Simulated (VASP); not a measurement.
Level of theory: PBE GGA, VASP's PBE PAW potentials (set 64), plane waves.

A VASP calculation is set up with these files.

**KPOINTS**
```
Automatic mesh
0
Gamma
5 3 1
0 0 0
```

**POSCAR**
```
KCl(110) slab
1.0
  4.5122265310   0.0000000000   0.0000000000
  0.0000000000   6.3812514598   0.0000000000
  0.0000000000   0.0000000000  28.7542893731
K Cl
6 6
direct
  0.0000000000   0.0000000000   0.3038460000
  0.5000000000   0.5000000000   0.3823070000
  0.0000000000   0.0000000000   0.4607690000
  0.5000000000   0.5000000000   0.5392310000
  0.0000000000   0.0000000000   0.6176930000
  0.5000000000   0.5000000000   0.6961540000
  0.5000000000   0.0000000000   0.3823070000
  0.0000000000   0.5000000000   0.3038460000
  0.5000000000   0.0000000000   0.5392310000
  0.0000000000   0.5000000000   0.4607690000
  0.5000000000   0.0000000000   0.6961540000
  0.0000000000   0.5000000000   0.6176930000
```

INCAR:
```
ALGO = Normal
DIPOL = 0.5 0.5 0.5
EDIFF = 1E-5
EDIFFG = -0.03
ENCUT = 400
GGA = PE
IBRION = 2
IDIPOL = 3
ISIF = 2
ISMEAR = 0
LASPH = .True.
LCHARG = .False.
LDIPOL = .True.
LREAL = .False.
LWAVE = .True.
NELM = 100
NELMIN = 4
NSW = 50
PREC = Normal
SIGMA = 0.05
SYSTEM = KCl(110) slab
```

POTCAR, in this order: K_sv Cl (PBE.64 set). Program: vasp_std.

Question: What will the output report for the number of irreducible k-points (NKPTS), largest plane-wave count, number of space-group operations, FFT grid (NGX, NGY, NGZ)?

Answer: 
- number of irreducible k-points (NKPTS) = 6
- largest plane-wave count = 15087
- number of space-group operations = 8
- FFT grid (NGX, NGY, NGZ) = 24 × 32 × 144

The cell is a thin slab with vacuum, built from KCl (rock salt): (110) face.
